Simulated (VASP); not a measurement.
All values below come from PBE GGA, VASP's PBE PAW potentials (set 64) (plane waves; VASP).

The input files of a VASP run:

KPOINTS:
```
kpoints
0
Gamma
 8 8 8
0 0 0
```

POSCAR:
```
CdS
1.0
  0.0000000000   2.7553267885   2.7553267885
  2.7553267885   0.0000000000   2.7553267885
  2.7553267885   2.7553267885   0.0000000000
Cd S
1 1
Cart
  0.0000000000   0.0000000000   0.0000000000
  1.3776633943   1.3776633943   1.3776633943
```

**INCAR**
```
ALGO=Normal
EDIFF=1E-6
EDIFFG=-0.02
ENCUT=500
GGA=PE
IBRION=2
ISIF=3
ISMEAR=0
LASPH=.TRUE.
LCHARG=.FALSE.
LMAXMIX=4
LREAL=.FALSE.
LWAVE=.FALSE.
NELM=100
NSW=40
PREC=Accurate
PSTRESS=300
SIGMA=0.05
SYSTEM=CdS
```

POTCAR, in this order: Cd S (PBE.64 set). Program: vasp_std.

Output

OSZICAR:
```
       N       E                     dE             d eps       ncg     rms          rms(c)
DAV:   1     0.112690577166E+03    0.11269E+03   -0.93366E+03   762   0.126E+03
DAV:   2    -0.175372250919E+01   -0.11444E+03   -0.10979E+03   849   0.305E+02
DAV:   3    -0.613740460548E+01   -0.43837E+01   -0.43736E+01   934   0.628E+01
DAV:   4    -0.616653680782E+01   -0.29132E-01   -0.29129E-01   834   0.505E+00
DAV:   5    -0.616693645115E+01   -0.39964E-03   -0.39964E-03   889   0.581E-01    0.124E+01
DAV:   6    -0.564210320830E+01    0.52483E+00   -0.10050E+00  1100   0.162E+01    0.915E+00
DAV:   7    -0.561572067409E+01    0.26383E-01   -0.30596E-01   789   0.459E+00    0.378E+00
DAV:   8    -0.561505717566E+01    0.66350E-03   -0.34912E-02   844   0.305E+00    0.504E-01
DAV:   9    -0.561478136527E+01    0.27581E-03   -0.46213E-03   854   0.129E+00    0.139E-01
DAV:  10    -0.561483659982E+01   -0.55235E-04   -0.36486E-04   814   0.308E-01    0.588E-02
DAV:  11    -0.561487397723E+01   -0.37377E-04   -0.65717E-05   779   0.944E-02    0.294E-02
DAV:  12    -0.561488158403E+01   -0.76068E-05   -0.49816E-05   855   0.111E-01    0.144E-02
DAV:  13    -0.561488053729E+01    0.10467E-05   -0.10032E-05   853   0.516E-02    0.149E-03
DAV:  14    -0.561488058892E+01   -0.51630E-07   -0.57141E-07   442   0.762E-03
   1 F= 0.22186945E+01 E0= 0.22186945E+01  d E =0.221869E+01
       N       E                     dE             d eps       ncg     rms          rms(c)
DAV:   1    -0.111174938848E+02   -0.55026E+01   -0.12213E+02   834   0.160E+02    0.228E+01
DAV:   2    -0.434185111521E+01    0.67756E+01   -0.21365E+01   789   0.888E+01    0.655E+00
DAV:   3    -0.398320646972E+01    0.35864E+00   -0.13193E+00   819   0.106E+01    0.348E+00
DAV:   4    -0.393123857070E+01    0.51968E-01   -0.77936E-02   809   0.186E+00    0.258E+00
DAV:   5    -0.392316743696E+01    0.80711E-02   -0.80915E-03   927   0.152E+00    0.111E+00
DAV:   6    -0.392239057379E+01    0.77686E-03   -0.72008E-03   789   0.825E-01    0.152E-01
DAV:   7    -0.392231636465E+01    0.74209E-04   -0.48307E-04   894   0.357E-01    0.942E-02
DAV:   8    -0.392233004812E+01   -0.13683E-04   -0.43416E-05   894   0.101E-01    0.220E-02
DAV:   9    -0.392233055260E+01   -0.50448E-06   -0.30468E-06   803   0.173E-02
   2 F= 0.25167604E+01 E0= 0.25167604E+01  d E =0.298066E+00
       N       E                     dE             d eps       ncg     rms          rms(c)
DAV:   1    -0.797563642814E+01   -0.40533E+01   -0.57375E+01   764   0.123E+02    0.161E+01
DAV:   2    -0.559174526231E+01    0.23839E+01   -0.54202E+00   819   0.445E+01    0.803E+00
DAV:   3    -0.529285934384E+01    0.29889E+00   -0.53747E-01   869   0.112E+01    0.684E+00
DAV:   4    -0.522784743556E+01    0.65012E-01   -0.87698E-02   764   0.272E+00    0.162E+00
DAV:   5    -0.522544047060E+01    0.24070E-02   -0.36061E-03   874   0.733E-01    0.750E-01
DAV:   6    -0.522501060638E+01    0.42986E-03   -0.14366E-03   935   0.609E-01    0.327E-01
DAV:   7    -0.522504332725E+01   -0.32721E-04   -0.43198E-04   794   0.235E-01    0.443E-02
DAV:   8    -0.522504536273E+01   -0.20355E-05   -0.42551E-05   919   0.113E-01    0.203E-02
DAV:   9    -0.522504624755E+01   -0.88481E-06   -0.70642E-06   794   0.376E-02
   3 F= 0.21312289E+01 E0= 0.21312289E+01  d E =-.874656E-01
       N       E                     dE             d eps       ncg     rms          rms(c)
DAV:   1    -0.520805370592E+01    0.16992E-01   -0.19974E-02   799   0.217E+00    0.239E-01
DAV:   2    -0.520712439102E+01    0.92931E-03   -0.22221E-03   844   0.914E-01    0.111E-01
DAV:   3    -0.520703278435E+01    0.91607E-04   -0.23676E-04   819   0.211E-01    0.867E-02
DAV:   4    -0.520702780432E+01    0.49800E-05   -0.23752E-05   784   0.581E-02    0.154E-02
DAV:   5    -0.520702834521E+01   -0.54089E-06   -0.46898E-06   704   0.438E-02
   4 F= 0.21310702E+01 E0= 0.21310702E+01  d E =-.876243E-01
```

File OUTCAR:
```
------------------------ aborting loop because EDIFF is reached ----------------------------------------
  FORCE on cell =-STRESS in cart. coord.  units (eV):
  Direction    XX          YY          ZZ          XY          YZ          ZX
  --------------------------------------------------------------------------------------
  Total        7.3375671      7.3375671      7.3375671      0.0000000      0.0000000      0.0000000
  in kB      299.9782708    299.9782708    299.9782708      0.0000000      0.0000000      0.0000000
  external PRESSURE =      -0.0217292 kB  Pullay stress =     300.0000000 kB
  volume of cell :       39.19
      direct lattice vectors                 reciprocal lattice vectors
    -0.000000000  2.695965255  2.695965255    -0.185462331  0.185462331  0.185462331
     2.695965255  0.000000000  2.695965255     0.185462331 -0.185462331  0.185462331
     2.695965255  2.695965255  0.000000000     0.185462331  0.185462331 -0.185462331
  FREE ENERGIE OF THE ION-ELECTRON SYSTEM (eV)
  ---------------------------------------------------
  free  energy   TOTEN  =        -5.2070283452 eV

  energy  without entropy=       -5.2070283452  energy(sigma->0) =       -5.20702835
  enthalpy is  TOTEN    =         2.1310702128 eV   P V=        7.3380985580

 reached required accuracy - stopping structural energy minimisation
```
(Selected blocks of OUTCAR.)

**CONTCAR**
```
CdS
   1.00000000000000
    -0.0000000000000000    2.6959652551186353    2.6959652551186353
     2.6959652551186353    0.0000000000000000    2.6959652551186353
     2.6959652551186353    2.6959652551186353    0.0000000000000000
  Cd              S
     1     1
Direct
     1.0000000000000000    1.0000000000000000    1.0000000000000000
     0.2500000000000000    0.2500000000000000    0.2500000000000000
```

### OUTCAR
```
 val. band max:        3.7093602112   @ k =   0.0000   0.0000   0.0000

 cond. band min:       5.3201359453   @ k =   0.0000   0.0000   0.0000


 Fermi energy:         3.9750771357

 k-point     1 :       0.0000    0.0000    0.0000
  band No.  band energies     occupation
      1     -10.4481      2.00000
      2      -5.2784      2.00000
      3      -5.2784      2.00000
      4      -5.2784      2.00000
      5      -4.4015      2.00000
      6      -4.4015      2.00000
      7       3.7094      2.00000
      8       3.7094      2.00000
      9       3.7094      2.00000
     10       5.3201      0.00000
     11      10.0338      0.00000
     12      10.0338      0.00000
     13      10.0338      0.00000

 k-point     2 :       0.1250    0.0000    0.0000
  band No.  band energies     occupation
      1     -10.3486      2.00000
      2      -5.2392      2.00000
      3      -5.2392      2.00000
      4      -5.2226      2.00000
      5      -4.4046      2.00000
      6      -4.4046      2.00000
      7       2.5060      2.00000
      8       3.5173      2.00000
      9       3.5173      2.00000
     10       6.1647      0.00000
     11       9.8772      0.00000
     12      10.3036      0.00000
     13      10.3036      0.00000

 k-point     3 :       0.2500    0.0000    0.0000
  band No.  band energies     occupation
      1     -10.1056      2.00000
      2      -5.1545      2.00000
      3      -5.1545      2.00000
      4      -4.9805      2.00000
      5      -4.3957      2.00000
      6      -4.3957      2.00000
      7       0.5836      2.00000
      8       3.0916      2.00000
      9       3.0916      2.00000
     10       6.8933      0.00000
     11      10.1816      0.00000
     12      10.6874      0.00000
     13      10.6874      0.00000

 k-point     4 :       0.3750    0.0000    0.0000
  band No.  band energies     occupation
      1      -9.8629      2.00000
      2      -5.0903      2.00000
      3      -5.0903      2.00000
...
```

Energy and stress use the plane-wave basis of the starting cell.

The compound is CdS in the zinc blende structure, a metastable form; wurtzite is the usual one. This run relaxes it under an external pressure of 30 GPa, where real CdS has long turned to the rocksalt structure, so the squeezed zinc blende cell is hypothetical. Symmetry was kept, so distortions that lower it aren't found.
